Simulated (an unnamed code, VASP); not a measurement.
**Sb in two plane-wave programs**

Aim: how closely do two programs agree when they are given the same cell, functional and k mesh? The structure shown is the start of the unnamed-code relaxation below; VASP solves that cell, so the two are compared at the walk's first step.

Method: plane waves, with VASP 6.6.1 beside it; PBE, in the unnamed code.

## 1. The structure

The cell holds 2 atoms: 2 Sb. Its edges and angles: a = 4.123 Å, b = 4.216 Å, c = 27.080 Å, α = 90.0°, β = 90.0°, γ = 119.3°. Vacuum lies along c.

Structure file:

```cif
data_structure
_symmetry_space_group_name_H-M 'P 1'
_symmetry_Int_Tables_number 1
_cell_length_a 4.1233
_cell_length_b 4.2164
_cell_length_c 27.0800
_cell_angle_alpha 90.000
_cell_angle_beta 90.000
_cell_angle_gamma 119.272
_cell_volume 410.67
loop_
_atom_site_label
_atom_site_type_symbol
_atom_site_fract_x
_atom_site_fract_y
_atom_site_fract_z
_atom_site_occupancy
Sb1 Sb 0.33420 0.66840 0.39916 1
Sb2 Sb 0.66580 0.33160 0.33939 1
```

## 2. The unnamed code: relaxation, PBE

The unnamed code runs on its PAW soft_1 files.

The two programs are compared at the cell with which this relaxation starts, whose forces are those of its first step.

input.yaml

```yaml
crystal:
  lattice:
    - [4.1232575468, 0.0, 0.0]
    - [-2.0616287734, 3.6779711553, 0.0]
    - [0.0, 0.0, 27.08]
  atoms:
    - { symbol: Sb, position: [0.334200415, 0.6684008301, 0.399161364] }
    - { symbol: Sb, position: [0.665799585, 0.3315991699, 0.3393910732] }
  periodic: [true, true, false]
kpoints:
  mp_grid: { grid: [9, 9, 1] }
hamiltonian:
  xc: pbe
  pseudopotentials: { kind: paw, paw: { folder: soft_1 } }
scf:
  occupations: { method: gaussian, width: 0.02 }
output:
  forces: true
  stress: true
  eigenvalues: true
relax:
  adjacent_minimum: "off"
  f_tol: 0.001
  max_steps: 60
```

Launch:

```
dft run input.yaml --threads 4 --pin off --max-ram 16384MiB --backend cpu --events-out ev --progress --plain --runs-dir out
```

Numbers of over 12 decimals in the logs are rounded to 6 here.

Output:

```text
Warning: output.stress: scf.convergence.dr2_threshold = 1e-9 eV (the default of a walk held to its f_tol) is looser than the 2e-10 eV advised for a printed stress (1e-10 eV for each atom of the cell: 2). What an SCF threshold leaves in a stress goes as its square root, and in the free energy as the threshold itself, and one threshold admits the most on a small cell: [figures from the program's tests cut] Every solve  [...]
Engine: dft, aarch64-unknown-linux-gnu
Pseudopotentials: kind: paw
Pseudopotential: Sb, paw, valence charge 15, recommended cutoff 420 eV (normal), soft_1/Sb.paw
Functional definition: PBE
  parameter kappa = 0.804
  parameter beta = 0.066725
  exchange = pbe_x(kappa = kappa, mu = beta*pi^2/3)
  correlation = pbe_c(beta = beta)
Crystal: 2 atoms, lattice volume = 410.674 Å³
Basis set: ecut = 420 eV, 7941 PW (Γ), exchange–correlation on 60×60×384 points (8 copies of the dense FFT grid, shifted against one another)
Bands: 19, of which v1, the nominal top of the filled ones, is band 15 counted from 1 (14 counted from 0)
Symmetry: 4 space group operations
Space group: C2/m (ITA 12), of the structure as read, at distance tolerance 7.4e-5 Å
k-points: 25 of 81
Non-local potential: Sb, projectors of the file, l = 0: 2, l = 1: 2, l = 2: 2, l = 3: 1
PAW form: soft (Blöchl's): semilocal exchange-correlation on the pseudo side does not see the compensation charge
PAW one-centre angular grid: Sb, 590 points (default); XC on 64 Gauss nodes
Initial density: superposition of atomic densities (neutral atoms: chi_scale 0, normalization atom)
Initial wavefunctions: pseudopotential atomic-orbital guess
Functional: x = pbe(κ = 0.804, μ = 0.219515), c = pbe(β = 0.066725)
iter 1 solved again at ethr=7.66e-4 eV; its pass at ethr=3.10e-3 eV (dr2=2.30e-1 eV) is discarded
SCF iter   1: F=—  HF=-12969.005372 eV  |F-HF|=—  |Δ(HF+E_count)|=         —  Δρ=7.47e-3  dr2=2.30e-1  ethr=7.66e-4  ⟨swp⟩=2.0  Hψ=4474  notcnv=0
preconditioner: auto → Resta (q_TF=auto, 1.764 Å⁻¹)  ε∞=1.5  [insulator: Δε(μ)=1.358 eV  Ē_g=7.882 eV  σ=0.020 eV  W_gap=1.00  n_scr=32 (ndim 8)  ℏωp=5.8 eV  f_vac=0.769  D(μ)=0.00/eV (n_scr^D=0)  ε∞_Penn≈1.5  vacuum switching on, ρ_ref=4.5e-3 e/Å³]
SCF iter   2: F=—  HF=-12968.981632 eV  |F-HF|=—  |Δ(HF+E_count)|=   2.37e-2  Δρ=3.90e-3  dr2=5.68e-2  ethr=7.66e-4  ⟨swp⟩=3.0  Hψ=665  notcnv=0
SCF iter   3: F=—  HF=-12968.979138 eV  |F-HF|=—  |Δ(HF+E_count)|=   2.49e-3  Δρ=4.51e-4  dr2=3.66e-4  ethr=1.89e-4  ⟨swp⟩=4.7  Hψ=1034  notcnv=0  defer=1
SCF iter   4: F=—  HF=-12968.979219 eV  |F-HF|=—  |Δ(HF+E_count)|=   8.09e-5  Δρ=1.11e-4  dr2=6.80e-5  ethr=1.22e-6  ⟨swp⟩=3.0  Hψ=1094  notcnv=0
SCF iter   5: F=—  HF=-12968.979153 eV  |F-HF|=—  |Δ(HF+E_count)|=   6.60e-5  Δρ=1.54e-5  dr2=3.26e-6  ethr=2.27e-7  ⟨swp⟩=3.0  Hψ=937  notcnv=0
SCF iter   6: F=—  HF=-12968.979153 eV  |F-HF|=—  |Δ(HF+E_count)|=   5.45e-8  Δρ=6.78e-6  dr2=3.06e-7  ethr=1.09e-8  ⟨swp⟩=3.2  Hψ=955  notcnv=0
SCF iter   7: F=-12968.979153 eV  HF=-12968.979153 eV  |F-HF|=6.61e-9  |Δ(HF+E_count)|=   2.86e-8  Δρ=2.19e-6  dr2=2.65e-8  ethr=3.33e-10  ⟨swp⟩=10.1  Hψ=2732  notcnv=0
SCF 1 converged in 7 iterations: F = -12968.979153 eV  dr2 = 2.65e-8
  greatest PAW one-centre occupation: 0.996 electrons in one spin orbital (limit 2), on the Sb atom at site 1 (counted from 0), in its partial waves of l = 2
relax step   1: F+E_penalty+E_count = -12968.97915322 eV  Δ(F+E_penalty+E_count) = +0.000e0 eV  max|allowed force component| = 6.098e-2 eV/Å  Δτ_max = 0.0000 Å  (7 SCF iters, dr2 threshold 1.00e-7 eV, accepted)
[...]
relax step   2: F+E_penalty+E_count = -12968.97847460 eV  Δ(F+E_penalty+E_count) = +6.786e-4 eV  max|allowed force component| = 1.257e-1 eV/Å  Δτ_max = 0.0121 Å  (5 SCF iters, dr2 threshold 2.32e-7 eV, rejected (line search))
[...]
relax step   3: F+E_penalty+E_count = -12968.97945012 eV  Δ(F+E_penalty+E_count) = -2.969e-4 eV  max|allowed force component| = 3.950e-3 eV/Å  Δτ_max = 0.0044 Å  (5 SCF iters, dr2 threshold 1.00e-7 eV, accepted)
[...]
relax step   4: F+E_penalty+E_count = -12968.97945160 eV  Δ(F+E_penalty+E_count) = -1.479e-6 eV  max|allowed force component| = 3.141e-4 eV/Å  Δτ_max = 0.0004 Å  (3 SCF iters, accepted)
SCF converged after 3 iterations
Free energy (F): -12968.979452 eV
Harris-Foulkes:  -12968.979452 eV  (|F-HF|=3.11e-10)
Internal energy: -12968.979452 eV  (E = F + TS)
E sigma→0 (E₀):  -12968.979452 eV
Fermi energy:    -4.257592 eV
--- Per-component energies (eV) ---
  E_band       = -758.390706
  E_kinetic    = 323.293108
  E_local      = -33857.593034  (includes V_loc(G=0)·N_el)
  E_nonlocal   = 779.180916
  E_hartree    = 16444.894410
  E_xc         = -196.168737
  E_vxc        = -179.303164  (∫ρ·V_xc dr)
  E_paw        = -9087.008716  (= ΣΔE_a)
  E_vpaw       = -713.755611  (= ΣTr[D̂ρ^β])
  E_aug_tail   = 0.000276  (compensation charges beyond the density's cutoff)
  E_ewald      = 12624.422326
  E_smearing   = -0.000000  (= −TS)
  E_closure    = 0.000000  (closes the sum)
  Σ components = -12968.979452   (vs F -12968.979452, Δ=0.00e0)
--- Forces (eV/Å), atoms counted from 1 ---
  atom   1  Sb     0.00000000    -0.00031405     0.00022205
  atom   2  Sb     0.00000000     0.00031405    -0.00022205
  max |Σ_I F_I| component: 0.00e0 eV/Å
--- 2D stress c σ (N/m, compression-positive) ---
       -0.170294       0.000000       0.000000
        0.000000      -0.894923       0.000000
        0.000000       0.000000       0.000000
  P = ½ c Tr σ = -0.5326 N/m
--- Band table (eV; the first three rows and the last of 25) ---
  k-point 0: bands = [... 11 lower, -11.0923, -5.3254, -5.1093, -4.8982, -3.5308, -2.2404, -2.1284, -0.5184]
  k-point 1: bands = [... 11 lower, -11.1164, -6.1152, -5.2866, -5.1454, -2.8229, -2.3285, -1.8750, -0.3691]
  k-point 2: bands = [... 11 lower, -11.2916, -7.2606, -5.6223, -5.3128, -3.3053, -1.5572, -1.4668, -0.0556]
  k-point 24: bands = [... 11 lower, -12.0533, -7.5279, -7.4189, -5.6353, -2.5118, -2.3814, -1.3258, 0.7240]
--- Relaxed structure (4 steps of the walk, 3 accepted, 0 SCFs on fresh bases) ---
  F+E_penalty+E_count = -12968.97945160 eV   max|allowed force component| = 3.141e-4 eV/Å
  cell:  # Å, volume = 410.6742 Å³
    - [4.1232575468, 0.0, 0.0]
    - [-2.0616287734, 3.6779711553, 0.0]
    - [0.0, 0.0, 27.08]
  atoms:
    - { symbol: Sb, position: [0.334571, 0.669142, 0.399025] }
    - { symbol: Sb, position: [0.665429, 0.330858, 0.339527] }
```

The job ended after 13 s (4 threads of Arm Neoverse V1, shared host; peak memory 0.7 GiB).

## 3. VASP: single point, PBE, start cell, pair 1

The same cell, functional, mesh and smearing now go to VASP, with its own data sets.

Lines of VASP's logs that name or quote its potential files are left out.

INCAR

```
SYSTEM = Sb
PREC = Accurate
ENCUT = 400
EDIFF = 1E-06
NELM = 120
ISMEAR = 0
SIGMA = 0.02
LREAL = .FALSE.
ALGO = Normal
GGA = PE
NBANDS = 11
LORBIT = 11
LWAVE = .FALSE.
LCHARG = .FALSE.
ISIF = 2
LDIPOL = .TRUE.
IDIPOL = 3
DIPOL = 0.5 0.5 0.369
LVHAR = .TRUE.
LASPH = .TRUE.
GGA_COMPAT = .FALSE.
EFERMI = MIDGAP
NELMDL = -8
KPAR = 2
```

POSCAR

```
Sb
1.0
    4.1232575468      0.0000000000      0.0000000000
   -2.0616287734      3.6779711553      0.0000000000
    0.0000000000      0.0000000000     27.0800000000
Sb
2
Direct
    0.3342004631      0.6684008924      0.3991613737
    0.6657996046      0.3315991754      0.3393910635
```

KPOINTS

```
Automatic mesh
0
Gamma
9 9 1
0 0 0
```

PAW data sets: Sb (PBE family, release 64).

Launch:

```
mpirun -np 2 vasp_std
```

Output:

```text
[banner, memory and clock lines left out]
running    2 mpi-ranks, on    1 nodes
 distrk:  each k-point on    1 cores,    2 groups
 distr:  one band on    1 cores,    1 groups

 POSCAR found type information on POSCAR Sb
 POSCAR found :  1 types and       2 ions
 LDA part: xc-table for (Slater+PW92), standard interpolation
 POSCAR, INCAR and KPOINTS ok, starting setup
 FFT: planning ... GRIDC
 FFT: planning ... GRID_SOFT
 FFT: planning ... GRID
 WAVECAR not read
 entering main loop
       N       E                     dE             d eps       ncg     rms          rms(c)
DAV:   1     0.508317990391E+02    0.50832E+02   -0.22114E+03   550   0.449E+02
DAV:   2    -0.384859559614E+01   -0.54680E+02   -0.50030E+02   875   0.837E+01
DAV:   3    -0.806969015426E+01   -0.42211E+01   -0.42139E+01   825   0.302E+01
DAV:   4    -0.813014969526E+01   -0.60460E-01   -0.60452E-01   679   0.446E+00
DAV:   5    -0.813222179872E+01   -0.20721E-02   -0.20721E-02   771   0.946E-01
DAV:   6    -0.813226148565E+01   -0.39687E-04   -0.39687E-04   739   0.111E-01
DAV:   7    -0.813226320393E+01   -0.17183E-05   -0.17183E-05   789   0.185E-02
DAV:   8    -0.813226322895E+01   -0.25017E-07   -0.24990E-07   607   0.205E-03    0.286E+00
DAV:   9    -0.810772291487E+01    0.24540E-01   -0.12214E-02   652   0.584E-01    0.177E+00
DAV:  10    -0.809124298529E+01    0.16480E-01   -0.31850E-02   652   0.932E-01    0.100E-01
DAV:  11    -0.809121372894E+01    0.29256E-04   -0.19200E-03   696   0.231E-01    0.400E-02
DAV:  12    -0.809107378741E+01    0.13994E-03   -0.33966E-04   726   0.943E-02    0.213E-02
DAV:  13    -0.809106748895E+01    0.62985E-05   -0.38834E-05   658   0.318E-02    0.105E-02
DAV:  14    -0.809108702107E+01   -0.19532E-04   -0.32136E-05   652   0.208E-02    0.637E-03
DAV:  15    -0.809119270074E+01   -0.10568E-03   -0.35603E-05   607   0.202E-02    0.350E-03
DAV:  16    -0.809123384502E+01   -0.41144E-04   -0.47484E-06   700   0.790E-03    0.161E-03
DAV:  17    -0.809126379961E+01   -0.29955E-04   -0.21251E-06   679   0.536E-03    0.902E-04
DAV:  18    -0.809128927535E+01   -0.25476E-04   -0.94682E-07   708   0.262E-03    0.618E-04
DAV:  19    -0.809129676780E+01   -0.74925E-05   -0.33369E-07   777   0.140E-03    0.272E-04
DAV:  20    -0.809130365512E+01   -0.68873E-05   -0.17507E-07   644   0.104E-03    0.129E-04
DAV:  21    -0.809130579528E+01   -0.21402E-05   -0.57042E-08   559   0.571E-04    0.750E-05
DAV:  22    -0.809130653498E+01   -0.73971E-06   -0.11409E-08   494   0.255E-04
   1 F= -.80913065E+01 E0= -.80913065E+01  d E =0.000000E+00
```

From OUTCAR (step 3):

```text
ion  position               nearest neighbor table
   1  0.334  0.668  0.399-   2 2.90   2 2.90   2 2.93
   2  0.666  0.332  0.339-   1 2.90   1 2.90   1 2.93

  LATTYP: Found a base centered orthorhombic cell.
 ALAT       =     4.1232575468
 B/A-ratio  =     1.7840123318
 C/A-ratio  =     6.5676227334

 Subroutine GETGRP returns: Found  4 space group operations
 (whereof  2 operations were pure point group operations)

The static configuration has the point symmetry C_1h.
 The point group associated with its full space group is C_2h.

 Found     25 irreducible k-points:

   k-points           NKPTS =     25   k-points in BZ     NKDIM =     25   number of bands    NBANDS=     11

   dimension x,y,z NGX =    28 NGY =   28 NGZ =  180
   dimension x,y,z NGXF=    56 NGYF=   56 NGZF=  360

   ENCUT  =  400.0 eV  29.40 Ry    5.42 a.u.   6.72  6.88 44.16*2*pi/ulx,y,z

   NELECT =      10.0000    total number of electrons

 k-points in reciprocal lattice and weights: Automatic mesh
   0.00000000  0.00000000  0.00000000       0.012
   0.11111111  0.00000000  0.00000000       0.049
   0.22222222  0.00000000  0.00000000       0.049
   0.33333333  0.00000000  0.00000000       0.049
   0.44444444  0.00000000  0.00000000       0.049
   0.00000000  0.11111111  0.00000000       0.025
   0.11111111  0.11111111  0.00000000       0.049
   0.22222222  0.11111111  0.00000000       0.049
   0.33333333  0.11111111  0.00000000       0.049
[...]
0.00000000  0.44444444  0.00000000       0.025
   0.11111111  0.44444444  0.00000000       0.025

 dipolmoment           0.000000      0.000000      0.000004 electrons x Angstroem

 average (electrostatic) potential at core
       1 -95.4605       2 -95.4605

 E-fermi :  -2.5969

 k-point     1 :       0.0000    0.0000    0.0000
  band No.  band energies     occupation
      1     -14.3066      2.00000
      2      -9.3984      2.00000
      3      -3.6442      2.00000
      4      -3.4224      2.00000
      5      -3.2373      2.00000
      6      -1.8941      0.00000
      7      -0.5825      0.00000
      8      -0.4435      0.00000
      9       1.1625      0.00000
     10       1.3988      0.00000
    ...

 k-point     2 :       0.1111    0.0000    0.0000
  band No.  band energies     occupation
      1     -14.1798      2.00000
      2      -9.4133      2.00000
      3      -4.3176      2.00000
      4      -3.6634      2.00000
      5      -3.5772      2.00000
      6      -1.3555      0.00000
      7      -0.4939      0.00000
      8      -0.2522      0.00000
      9       1.3212      0.00000
     10       1.5422      0.00000
    ...

 k-point     3 :       0.2222    0.0000    0.0000
  band No.  band energies     occupation
      1     -13.8076      2.00000
      2      -9.5646      2.00000
      3      -5.5047      2.00000
      4      -4.1697      2.00000
      5      -3.5825      2.00000
      6      -1.8180      0.00000
      7       0.0230      0.00000
      8       0.2545      0.00000
      9       1.6510      0.00000
     10       1.9496      0.00000
    ...

  Total       -0.1617021     -0.8771487      0.0238749      0.0000000      0.0471788      0.0000000
  in kB       -0.6308539     -3.4220501      0.0931441      0.0000000      0.1840602      0.0000000
  external PRESSURE =      -1.3199200 kB  Pullay stress =       0.0000000 kB

  energy-cutoff  :      400.00
  volume of cell :      410.67
      direct lattice vectors                 reciprocal lattice vectors
     4.123257547  0.000000000  0.000000000     0.242526689  0.135944514  0.000000000
    -2.061628773  3.677971155  0.000000000     0.000000000  0.271889027  0.000000000
     0.000000000  0.000000000 27.080000000     0.000000000  0.000000000  0.036927622

 POSITION                                       TOTAL-FORCE (eV/Angst)
 -----------------------------------------------------------------------------------
      0.00000      2.45836     10.80929        -0.000000      0.029088      0.017742
      2.06163      1.21961      9.19071         0.000000     -0.029088     -0.017742
 -----------------------------------------------------------------------------------
    total drift:                               -0.000024     -0.000003      0.000024

  FREE ENERGIE OF THE ION-ELECTRON SYSTEM (eV)
  ---------------------------------------------------
  free  energy   TOTEN  =        -8.0913065350 eV

  energy  without entropy=       -8.0913065350  energy(sigma->0) =       -8.09130653

 vacuum level on the upper side and lower side of the slab         1.686         1.686

 total charge
# of ion       s       p       d       tot
------------------------------------------
    1        1.212   1.154   0.024   2.390
    2        1.212   1.154   0.024   2.390
--------------------------------------------------
tot          2.425   2.307   0.049   4.781

[... 3 further parts left out ...]
```

The run ends at a pressure of -0.13 GPa, with forces up to 0.034 eV/Å.

## 4. Differences

Known differences besides the potentials themselves: the unnamed code cuts the interaction across the vacuum, VASP repeats the sheet with a dipole correction (LDIPOL); the data sets hold 30 valence electrons in the unnamed code (on its PAW soft_1 files) and 10 in VASP; the cutoff is 420 eV in the unnamed code and 400 eV in VASP. Total energies have different zeros and are not compared.

The largest component of a force difference here is 79 meV/Å. Where the cell holds vacuum, a pressure given here is an average over it and none of the material.

## 5. Other set-ups

Further runs change the set-up of one program: the unnamed code's method, potentials or start, or VASP's data sets, cutoff or form of LDA. The table gives that difference for each run.

| run | r.m.s. force difference (meV/Å) |
| --- | --- |
| as above | 45 |
| VASP with the data sets Sb_d_GW | 0.51 |

## 6. The unnamed code: relaxation, PBE

The two programs are compared at the cell with which this relaxation starts, whose forces are those of its first step.

The structure compared here is the start of the unnamed-code relaxation; VASP solves that cell, so the two are compared at the walk's first step.

input.yaml, the sections that differ from step 2:

```yaml
crystal:
  lattice:
    - [4.0407923958, 0.0, 0.0]
    - [-2.0203961979, 3.5708457818, 0.0]
    - [0.0, 0.0, 27.08]
  atoms:
    - { symbol: Sb, position: [0.3337991064, 0.6675982129, 0.3995727901] }
    - { symbol: Sb, position: [0.6662008936, 0.3324017871, 0.3389796471] }
  periodic: [true, true, false]
# kpoints, hamiltonian, scf, output, relax: as in step 2
```

Launch:

```
dft run input.yaml --threads 4 --pin off --max-ram 16384MiB --backend cpu --events-out ev --progress --plain --runs-dir out
```

Output:

```text
[...]
Crystal: 2 atoms, lattice volume = 390.739 Å³
Basis set: ecut = 420 eV, 7599 PW (Γ), exchange–correlation on 60×60×384 points (8 copies of the dense FFT grid, shifted against one another)
Bands: 19, of which v1, the nominal top of the filled ones, is band 15 counted from 1 (14 counted from 0)
Symmetry: 4 space group operations
[...]
° read free of the cell's end (the report's vacuum.weakly_bound_levels)
--- Relaxed structure (5 steps of the walk, 4 accepted, 0 SCFs on fresh bases) ---
  F+E_penalty+E_count = -12968.98594769 eV   max|allowed force component| = 1.912e-6 eV/Å
  cell:  # Å, volume = 390.7386 Å³
    - [4.0407923958, 0.0, 0.0]
    - [-2.0203961979, 3.5708457818, 0.0]
    - [0.0, 0.0, 27.08]
  atoms:
    - { symbol: Sb, position: [0.334275, 0.668550, 0.399710] }
    - { symbol: Sb, position: [0.665725, 0.331450, 0.338842] }
[key lines of the parts left out:]
SCF converged after 3 iterations
Free energy (F): -12968.985948 eV
Fermi energy:    -4.100302 eV
P = ½ c Tr σ = 0.4082 N/m
```

The job ended after 14 s (4 threads of Arm Neoverse V1, shared host; peak memory 0.68 GiB).

## 7. VASP: single point, PBE, start cell, pair 2

The same cell, functional, mesh and smearing now go to VASP, with its own data sets.

INCAR is that of step 3.

POSCAR

```
Sb
1.0
    4.0407923958      0.0000000000      0.0000000000
   -2.0203961979      3.5708457818      0.0000000000
    0.0000000000      0.0000000000     27.0800000000
Sb
2
Direct
    0.3337990360      0.6675980905      0.3995727843
    0.6662009272      0.3324018728      0.3389796529
```

KPOINTS is that of step 3.

Launch:

```
mpirun -np 2 vasp_std
```

Output:

```text
[... set-up lines as in an earlier step ...]
 entering main loop
       N       E                     dE             d eps       ncg     rms          rms(c)
DAV:   1     0.525802824046E+02    0.52580E+02   -0.21998E+03   550   0.448E+02
DAV:   2    -0.358118452079E+01   -0.56161E+02   -0.50856E+02   849   0.802E+01
DAV:   3    -0.806903202132E+01   -0.44878E+01   -0.44767E+01   764   0.310E+01
DAV:   4    -0.814212529809E+01   -0.73093E-01   -0.73079E-01   698   0.497E+00
[...]
DAV:  20    -0.809785921265E+01   -0.58349E-05   -0.13704E-07   631   0.906E-04    0.151E-04
DAV:  21    -0.809786166322E+01   -0.24506E-05   -0.70251E-08   588   0.601E-04    0.649E-05
DAV:  22    -0.809786224229E+01   -0.57907E-06   -0.80003E-09   554   0.214E-04
   1 F= -.80978622E+01 E0= -.80978622E+01  d E =0.000000E+00
```

Hardware: 2 MPI ranks of Intel Xeon Platinum 8259CL at 2.50GHz (Skylake/Cascade Lake), shared host.

OUTCAR, selected parts (step 7):

```text
  Total        0.7288041      0.1766578      0.2515606      0.0000000      0.0691740      0.0000000
  in kB        2.9883752      0.7243645      1.0314944      0.0000000      0.2836397      0.0000000
  external PRESSURE =       1.5814114 kB  Pullay stress =       0.0000000 kB

 POSITION                                       TOTAL-FORCE (eV/Angst)
 -----------------------------------------------------------------------------------
     -0.00000      2.38389     10.82043        -0.000000      0.042167      0.156577
      2.02040      1.18696      9.17957         0.000000     -0.042167     -0.156577
 -----------------------------------------------------------------------------------
    total drift:                                0.000013      0.000018      0.000016

  FREE ENERGIE OF THE ION-ELECTRON SYSTEM (eV)
  ---------------------------------------------------
  free  energy   TOTEN  =        -8.0978622423 eV

  energy  without entropy=       -8.0978622423  energy(sigma->0) =       -8.09786224

[... 1 part as in an earlier step ...]

[... 2 further parts left out ...]
[key lines of the parts left out:]
E-fermi :  -2.3941
```

The run ends at a pressure of 0.16 GPa, with forces up to 0.16 eV/Å.

(Continued in part 2 of 2.)

[Lines on the potential files, build, host, timing and source positions are cut from VASP's logs without a mark.]

[Logs are printed without paths, hosts, clocks, repeated set-up lines and the standing remarks that a program may print on its own settings, such as how far it seeks lower states.]

[Hosts, paths, dates, database ids (printed as entryN), source tags and the programs' standing remarks are cut or masked in the printed files.]

[VASP runs that did not converge can be left out without a line of their own.]
